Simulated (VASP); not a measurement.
## SnI₂ (fluorite), PBE relaxation of cell and atoms: the unnamed code's output and VASP's

Start cell

```
Sn I
1.0
     0.00000    3.47427    3.47427
     3.47427    0.00000    3.47427
     3.47427    3.47427    0.00000
Sn I
1 2
Direct
  0.00000 0.00000 0.00000
  0.25000 0.25000 0.25000
  0.75000 0.75000 0.75000
```

The unnamed code printed

```
basis re-selected at this cell: Δ(F+E_penalty+E_count) = -2.346e-4 eV, ΔP = -0.002 GPa vs the last step (what re-selecting the basis moved, of the pressure what is left beyond the Pulay correction that the steps carried, after the strain that the cell walked since its last selection, with what the two solves' SCF thresholds leave and, on support functions, any second-order correction that the steps lacked; it is no measure of the basis error at this ecutwfc). This SCF's stress stands 5.61e-3 GPa from its target on what of the cell is left free (relax.cell.stress_tol is 5.00e-2 GPa) and its largest allowed force component is 2.85e-17 eV/Å (relax.f_tol is 5.00e-3 eV/Å): within both
SCF converged after 7 iterations
Free energy (F): -21051.184111 eV
Harris-Foulkes:  -21051.184111 eV  (|F-HF|=2.91e-11)
Internal energy: -21051.184111 eV  (E = F + TS)
E sigma→0 (E₀):  -21051.184111 eV
Fermi energy:    6.181123 eV
--- Per-component energies (eV) ---
  E_band       = -913.511855
  E_kinetic    = 560.275638
  E_local      = -5209.169656  (includes V_loc(G=0)·N_el)
  E_nonlocal   = -215.429820
  E_hartree    = 2741.029904
  E_xc         = -638.614683
  E_vxc        = -352.418861  (∫ρ·V_xc dr)
  E_paw        = -13762.995421  (= ΣΔE_a)
  E_vpaw       = -1178.828903  (= ΣTr[D̂ρ^β])
  E_aug_tail   = -0.000021  (compensation charges beyond the density's cutoff)
  E_ewald      = -4526.280051
  E_smearing   = -0.000000  (= −TS)
  E_closure    = 0.000000  (closes the sum)
  Σ components = -21051.184111   (vs F -21051.184111, Δ=0.00e0)
--- Forces (eV/Å), atoms counted from 1 ---
  atom   1  Sn    -0.00000000     0.00000000     0.00000000
  atom   2  I      0.00000000     0.00000000     0.00000000
  atom   3  I     -0.00000000    -0.00000000    -0.00000000
  max |Σ_I F_I| component: 1.39e-17 eV/Å
--- Stress (GPa, compression-positive) ---
        0.005608      -0.000000      -0.000000
       -0.000000       0.005608      -0.000000
       -0.000000      -0.000000       0.005608
  P = ⅓ Tr σ = 0.0056 GPa (0.056 kbar)
--- Relaxed structure (7 steps of the walk, 7 accepted, 2 SCFs on fresh bases) ---
  F+E_penalty+E_count = -21051.18411083 eV   max|allowed force component| = 2.853e-17 eV/Å   (the final SCF, on the basis selected at the relaxed cell)
  cell:  # Å, volume = 121.4471 Å³
    - [-7.299120442918772e-33, 3.9305417725306784, 3.9305417725306784]
    - [3.9305417725306784, -9.808591105365617e-34, 3.9305417725306784]
    - [3.9305417725306784, 3.9305417725306784, -2.802454618092574e-33]
  atoms:
    - { symbol: Sn, position: [-7.757765771724678e-34, 8.192528832481312e-34, 2.876966961260342e-34] }
    - { symbol: I, position: [0.25, 0.25, 0.25] }
    - { symbol: I, position: [0.75, 0.75, 0.75] }
```

Each program uses its own PAW datasets. VASP's cell holds 28 valence electrons and the unnamed code's 48.

What does VASP give for the same cell and level of theory?

relaxed cell vector lengths 5.559, 5.559, 5.559 Å; relaxed cell volume 121.49 Å³.

From OUTCAR

```
k-points           NKPTS =     16   k-points in BZ     NKDIM =     16   number of bands    NBANDS=     21

   NELECT =      28.0000    total number of electrons

   dimension x,y,z NGX =    48 NGY =   48 NGZ =   48
   dimension x,y,z NGXF=    96 NGYF=   96 NGZF=   96

  energy-cutoff  :      600.00
  volume of cell :      121.49
      direct lattice vectors                 reciprocal lattice vectors
     0.000000000  3.931032088  3.931032088    -0.127193060  0.127193060  0.127193060
     3.931032088  0.000000000  3.931032088     0.127193060 -0.127193060  0.127193060
     3.931032088  3.931032088  0.000000000     0.127193060  0.127193060 -0.127193060

 k-points in reciprocal lattice and weights: KPOINTS created by Atomic Simulation Env
   0.00000000  0.00000000  0.00000000       0.005
   0.16666667  0.00000000  0.00000000       0.037
   0.33333333  0.00000000  0.00000000       0.037
   0.50000000  0.00000000  0.00000000       0.019
   0.16666667  0.16666667  0.00000000       0.028
   0.33333333  0.16666667  0.00000000       0.111
   0.50000000  0.16666667  0.00000000       0.111
  -0.33333333  0.16666667  0.00000000       0.111
   ...

 E-fermi :   3.6076

 k-point     1 :       0.0000    0.0000    0.0000
  band No.  band energies     occupation
      1     -18.1840      2.00000
      2     -18.1840      2.00000
      3     -18.1812      2.00000
      4     -18.1812      2.00000
      5     -18.1812      2.00000
      6      -9.1812      2.00000
      7      -7.9315      2.00000
      8      -1.9851      2.00000
      9       0.8686      2.00000
     10       0.8686      2.00000
     11       0.8686      2.00000
     12       1.8923      2.00000
     13       1.8923      2.00000
     14       1.8923      2.00000
     15       4.9442      0.00000
     16       4.9442      0.00000
     17       4.9442      0.00000
     18       8.8171      0.00000
     19       8.8171      0.00000
     20       9.1336      0.00000
     21      13.1959      0.00000

 k-point     2 :       0.1667    0.0000    0.0000
  band No.  band energies     occupation
      1     -18.1840      2.00000
      2     -18.1840      2.00000
      3     -18.1814      2.00000
      4     -18.1810      2.00000
      5     -18.1810      2.00000
      6      -9.0911      2.00000
      7      -8.0026      2.00000
      8      -2.2826      2.00000
      9       0.7194      2.00000
     10       0.8338      2.00000
     11       0.8338      2.00000
     12       1.7970      2.00000
     13       1.7970      2.00000
     14       2.4428      2.00000
     15       5.0896      0.00000
     16       5.1597      0.00000
     17       5.1597      0.00000
     18       9.2348      0.00000
     19       9.2348      0.00000
     20       9.7371      0.00000
     21      11.9285      0.00000

 k-point     3 :       0.3333    0.0000    0.0000
  band No.  band energies     occupation
      1     -18.1840      2.00000
      2     -18.1840      2.00000
      3     -18.1818      2.00000
      4     -18.1808      2.00000
      5     -18.1808      2.00000
      6      -8.8456      2.00000
      7      -8.2092      2.00000
      8      -2.8034      2.00000
      9       0.7846      2.00000
     10       0.7915      2.00000
     11       0.7915      2.00000
     12       1.5840      2.00000
     13       1.5840      2.00000
     14       2.8401      2.00000
     15       5.7060      0.00000
     16       5.7060      0.00000
     17       5.9601      0.00000
     18       9.8196      0.00000
     19      10.0694      0.00000
     20      10.0694      0.00000
     21      11.8417      0.00000

 k-point     4 :       0.5000    0.0000    0.0000
  band No.  band energies     occupation
      1     -18.1840      2.00000
      2     -18.1840      2.00000
      3     -18.1820      2.00000
      4     -18.1806      2.00000
      5     -18.1806      2.00000
      6      -8.5334      2.00000
      7      -8.5015      2.00000
      8      -3.0338      2.00000
      9       0.7860      2.00000
     10       0.7860      2.00000
     11       0.8705      2.00000
     12       1.4661      2.00000
     13       1.4661      2.00000
     14       2.8923      2.00000
     15       6.0648      0.00000
     16       6.0648      0.00000
     17       6.6450      0.00000
     18       9.5517      0.00000
     19      10.1152      0.00000
     20      10.1152      0.00000
     21      12.0400      0.00000

 ...

  Total       -0.0044186     -0.0044186     -0.0044186      0.0000000      0.0000000     -0.0000000
  in kB       -0.0582702     -0.0582702     -0.0582702      0.0000000      0.0000000     -0.0000000
  external PRESSURE =      -0.0582702 kB  Pullay stress =       0.0000000 kB

 POSITION                                       TOTAL-FORCE (eV/Angst)
 -----------------------------------------------------------------------------------
      0.00000      0.00000      0.00000         0.000000      0.000000      0.000000
      1.96552      1.96552      1.96552         0.000000      0.000000      0.000000
      5.89655      5.89655      5.89655        -0.000000     -0.000000     -0.000000
 -----------------------------------------------------------------------------------
    total drift:                               -0.000000     -0.000000      0.000000

  FREE ENERGIE OF THE ION-ELECTRON SYSTEM (eV)
  ---------------------------------------------------
  free  energy   TOTEN  =        -8.0350344833 eV

  energy  without entropy=       -8.0350344833  energy(sigma->0) =       -8.03503448
```

The PBE relaxation behind this (3 atoms in its input) took 47 s of wall time on one MPI rank of Intel Xeon Platinum 8488C. Command: `mpirun -np 1 vasp_std`. The host was shared with other jobs.
